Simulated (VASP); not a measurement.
OSZICAR of a VASP run on ZrS$_{2}$ (1T layered):

### OSZICAR
```
       N       E                     dE             d eps       ncg     rms          rms(c)
DAV:   1     0.135671641817E+03    0.13567E+03   -0.12374E+04   896   0.142E+03
DAV:   2    -0.554700818836E+02   -0.19114E+03   -0.18901E+03  1184   0.320E+02
DAV:   3    -0.655592433815E+02   -0.10089E+02   -0.10070E+02  1664   0.684E+01
DAV:   4    -0.657321178956E+02   -0.17287E+00   -0.17279E+00  1216   0.907E+00
DAV:   5    -0.657391473344E+02   -0.70294E-02   -0.70289E-02  1504   0.119E+00    0.213E+01
DAV:   6    -0.568931113659E+02    0.88460E+01   -0.68775E+00  1152   0.234E+01    0.112E+01
DAV:   7    -0.541215549332E+02    0.27716E+01   -0.53511E+00  1504   0.155E+01    0.301E+00
DAV:   8    -0.551015367953E+02   -0.97998E+00   -0.15827E+00  1128   0.875E+00    0.394E+00
DAV:   9    -0.550631777828E+02    0.38359E-01   -0.21486E-01   952   0.459E+00    0.277E+00
DAV:  10    -0.551181131065E+02   -0.54935E-01   -0.19261E-01  1120   0.335E+00    0.755E-01
DAV:  11    -0.551982430123E+02   -0.80130E-01   -0.15048E-01   912   0.471E+00    0.477E-01
DAV:  12    -0.552156009647E+02   -0.17358E-01   -0.37432E-02  1080   0.166E+00    0.253E-01
DAV:  13    -0.552161337094E+02   -0.53274E-03   -0.28349E-03  1048   0.529E-01    0.174E-01
DAV:  14    -0.552150573553E+02    0.10764E-02   -0.33182E-03  1080   0.537E-01    0.324E-02
DAV:  15    -0.552156640776E+02   -0.60672E-03   -0.64489E-04   952   0.299E-01    0.337E-02
DAV:  16    -0.552157739314E+02   -0.10985E-03   -0.54415E-05  1168   0.770E-02    0.204E-02
DAV:  17    -0.552161128084E+02   -0.33888E-03   -0.44352E-04   904   0.253E-01    0.202E-02
DAV:  18    -0.552161441500E+02   -0.31342E-04   -0.50974E-05  1008   0.763E-02    0.850E-03
DAV:  19    -0.552161447782E+02   -0.62819E-06   -0.12408E-06  1456   0.891E-03    0.616E-03
DAV:  20    -0.552161437858E+02    0.99246E-06   -0.16406E-06   984   0.143E-02    0.529E-03
DAV:  21    -0.552161397364E+02    0.40493E-05   -0.17204E-06  1040   0.163E-02    0.788E-03
DAV:  22    -0.552161409605E+02   -0.12241E-05   -0.12107E-06  1304   0.106E-02    0.870E-03
DAV:  23    -0.552161399345E+02    0.10261E-05   -0.45141E-07  1024   0.673E-03    0.778E-03
DAV:  24    -0.552161400421E+02   -0.10762E-06   -0.67343E-08   640   0.284E-03    0.675E-03
DAV:  25    -0.552161403098E+02   -0.26770E-06   -0.93169E-08   592   0.230E-03    0.505E-03
DAV:  26    -0.552161403885E+02   -0.78677E-07   -0.42228E-08   504   0.195E-03
   1 F= -.55216140E+02 E0= -.55216140E+02  d E =-.552161E+02
       N       E                     dE             d eps       ncg     rms          rms(c)
DAV:   1    -0.552544443470E+02   -0.38304E-01   -0.42784E+00   896   0.114E+01    0.137E+00
DAV:   2    -0.552535054136E+02    0.93893E-03   -0.14744E-01  1056   0.276E+00    0.662E-01
DAV:   3    -0.552609589800E+02   -0.74536E-02   -0.11611E-02  1136   0.103E+00    0.453E-01
DAV:   4    -0.552584928926E+02    0.24661E-02   -0.63812E-03  1000   0.685E-01    0.186E-01
DAV:   5    -0.552610155940E+02   -0.25227E-02   -0.23331E-03   912   0.506E-01    0.480E-02
DAV:   6    -0.552608720687E+02    0.14353E-03   -0.23719E-04   968   0.172E-01    0.642E-02
DAV:   7    -0.552610236300E+02   -0.15156E-03   -0.15648E-04   984   0.127E-01    0.171E-02
DAV:   8    -0.552610195654E+02    0.40647E-05   -0.10627E-05  1256   0.300E-02    0.879E-03
DAV:   9    -0.552610206876E+02   -0.11223E-05   -0.36203E-06   960   0.174E-02    0.687E-03
DAV:  10    -0.552610168356E+02    0.38520E-05   -0.38298E-06   904   0.228E-02    0.438E-03
DAV:  11    -0.552610183274E+02   -0.14918E-05   -0.64181E-07   928   0.112E-02    0.290E-03
DAV:  12    -0.552610189478E+02   -0.62045E-06   -0.28302E-07   808   0.466E-03    0.761E-04
DAV:  13    -0.552610191212E+02   -0.17338E-06   -0.37356E-08   472   0.225E-03    0.339E-04
DAV:  14    -0.552610191318E+02   -0.10553E-07   -0.77309E-09   472   0.869E-04
   2 F= -.55261019E+02 E0= -.55261019E+02  d E =-.448787E-01
       N       E                     dE             d eps       ncg     rms          rms(c)
DAV:   1    -0.552531606686E+02    0.78585E-02   -0.65250E+00   896   0.141E+01    0.166E+00
DAV:   2    -0.552550131280E+02   -0.18525E-02   -0.22931E-01  1056   0.343E+00    0.775E-01
DAV:   3    -0.552657277697E+02   -0.10715E-01   -0.16779E-02  1152   0.124E+00    0.535E-01
DAV:   4    -0.552625264283E+02    0.32013E-02   -0.91773E-03   992   0.814E-01    0.226E-01
DAV:   5    -0.552657574442E+02   -0.32310E-02   -0.29849E-03   896   0.567E-01    0.628E-02
DAV:   6    -0.552656056752E+02    0.15177E-03   -0.27499E-04  1016   0.175E-01    0.756E-02
DAV:   7    -0.552657758542E+02   -0.17018E-03   -0.25070E-04   976   0.162E-01    0.197E-02
DAV:   8    -0.552657741105E+02    0.17437E-05   -0.19471E-05  1064   0.451E-02    0.101E-02
DAV:   9    -0.552657758804E+02   -0.17700E-05   -0.61283E-06   992   0.265E-02    0.687E-03
DAV:  10    -0.552657720087E+02    0.38717E-05   -0.80998E-06   896   0.356E-02    0.525E-03
DAV:  11    -0.552657729475E+02   -0.93882E-06   -0.73040E-07   976   0.122E-02    0.422E-03
DAV:  12    -0.552657739276E+02   -0.98005E-06   -0.62895E-07  1024   0.735E-03    0.101E-03
DAV:  13    -0.552657741462E+02   -0.21867E-06   -0.70915E-08   488   0.350E-03    0.348E-04
DAV:  14    -0.552657740967E+02    0.49576E-07   -0.71707E-09   496   0.855E-04
   3 F= -.55265774E+02 E0= -.55265774E+02  d E =-.496337E-01
       N       E                     dE             d eps       ncg     rms          rms(c)
DAV:   1    -0.552675120600E+02   -0.17379E-02   -0.10784E+00   896   0.572E+00    0.760E-01
DAV:   2    -0.552697895943E+02   -0.22775E-02   -0.40764E-02  1016   0.139E+00    0.299E-01
DAV:   3    -0.552708897158E+02   -0.11001E-02   -0.22694E-03  1224   0.461E-01    0.213E-01
DAV:   4    -0.552704117399E+02    0.47798E-03   -0.15751E-03  1040   0.334E-01    0.577E-02
DAV:   5    -0.552709036781E+02   -0.49194E-03   -0.70147E-04   912   0.291E-01    0.224E-02
DAV:   6    -0.552708314841E+02    0.72194E-04   -0.23840E-04   904   0.183E-01    0.404E-02
DAV:   7    -0.552709330763E+02   -0.10159E-03   -0.11692E-04   928   0.128E-01    0.826E-03
DAV:   8    -0.552709375670E+02   -0.44907E-05   -0.36144E-06  1336   0.179E-02    0.486E-03
DAV:   9    -0.552709370671E+02    0.49987E-06   -0.82268E-07  1000   0.801E-03    0.240E-03
DAV:  10    -0.552709393396E+02   -0.22725E-05   -0.95731E-07   904   0.125E-02    0.229E-03
DAV:  11    -0.552709379240E+02    0.14156E-05   -0.29479E-07   912   0.774E-03    0.118E-03
DAV:  12    -0.552709379393E+02   -0.15290E-07   -0.67101E-08   464   0.217E-03
   4 F= -.55270938E+02 E0= -.55270938E+02  d E =-.547976E-01
       N       E                     dE             d eps       ncg     rms          rms(c)
DAV:   1    -0.552896590958E+02   -0.18721E-01   -0.98813E-01   896   0.811E+00    0.779E-01
DAV:   2    -0.552754499504E+02    0.14209E-01   -0.51268E-02  1104   0.164E+00    0.381E-01
DAV:   3    -0.552755091881E+02   -0.59238E-04   -0.67920E-03  1104   0.719E-01    0.186E-01
DAV:   4    -0.552748119722E+02    0.69722E-03   -0.27501E-03  1104   0.533E-01    0.716E-02
DAV:   5    -0.552753676341E+02   -0.55566E-03   -0.27175E-03  1104   0.614E-01    0.389E-02
DAV:   6    -0.552754899983E+02   -0.12236E-03   -0.64155E-04  1024   0.313E-01    0.210E-02
DAV:   7    -0.552755098358E+02   -0.19838E-04   -0.56061E-05   928   0.897E-02    0.884E-03
DAV:   8    -0.552754975041E+02    0.12332E-04   -0.24801E-05   936   0.608E-02    0.351E-03
DAV:   9    -0.552755048779E+02   -0.73739E-05   -0.41755E-06   976   0.252E-02    0.332E-03
DAV:  10    -0.552755036367E+02    0.12413E-05   -0.12083E-06   960   0.105E-02    0.211E-03
DAV:  11    -0.552755051585E+02   -0.15218E-05   -0.51285E-07   912   0.954E-03    0.898E-04
DAV:  12    -0.552755050976E+02    0.60902E-07   -0.86803E-08   608   0.390E-03
   5 F= -.55275505E+02 E0= -.55275505E+02  d E =-.456716E-02
       N       E                     dE             d eps       ncg     rms          rms(c)
DAV:   1    -0.552801240428E+02   -0.46189E-02   -0.28328E-01   896   0.434E+00    0.419E-01
DAV:   2    -0.552760571926E+02    0.40669E-02   -0.14705E-02  1096   0.877E-01    0.205E-01
DAV:   3    -0.552760991850E+02   -0.41992E-04   -0.19336E-03  1112   0.386E-01    0.996E-02
DAV:   4    -0.552758739762E+02    0.22521E-03   -0.78401E-04  1120   0.287E-01    0.371E-02
DAV:   5    -0.552760681554E+02   -0.19418E-03   -0.75519E-04  1096   0.326E-01    0.202E-02
DAV:   6    -0.552760807966E+02   -0.12641E-04   -0.16897E-04  1040   0.160E-01    0.110E-02
DAV:   7    -0.552760940711E+02   -0.13275E-04   -0.16320E-05   928   0.485E-02    0.477E-03
DAV:   8    -0.552760856266E+02    0.84445E-05   -0.77507E-06   944   0.346E-02    0.185E-03
DAV:   9    -0.552760900322E+02   -0.44056E-05   -0.12552E-06   984   0.137E-02    0.176E-03
DAV:  10    -0.552760892714E+02    0.76082E-06   -0.35658E-07   952   0.559E-03    0.114E-03
DAV:  11    -0.552760899773E+02   -0.70598E-06   -0.13244E-07   680   0.494E-03    0.438E-04
DAV:  12    -0.552760899698E+02    0.75031E-08   -0.22829E-08   496   0.181E-03
   6 F= -.55276090E+02 E0= -.55276090E+02  d E =-.515203E-02
```

Problem. Which electronic solver shows in the log?

Solution. It is blocked Davidson (ALGO = Normal, or the opening steps of other solvers). The INCAR had ALGO = Normal.

Problem. Can the final energy be trusted as converged?

Solution. The calculation finished and met its thresholds. It stopped with EDIFF = 1E-7, NELM = 100, NSW = 30 and EDIFFG = -0.01 after 6 ionic steps (SCAN meta-GGA, plane waves, VASP's PBE PAW potentials (set 64)).

The compound is ZrS2 in the 1T layered structure. This cell is one point of a volume scan, at 0.94 of the reference volume. Symmetry was kept, so distortions that lower it aren't found.
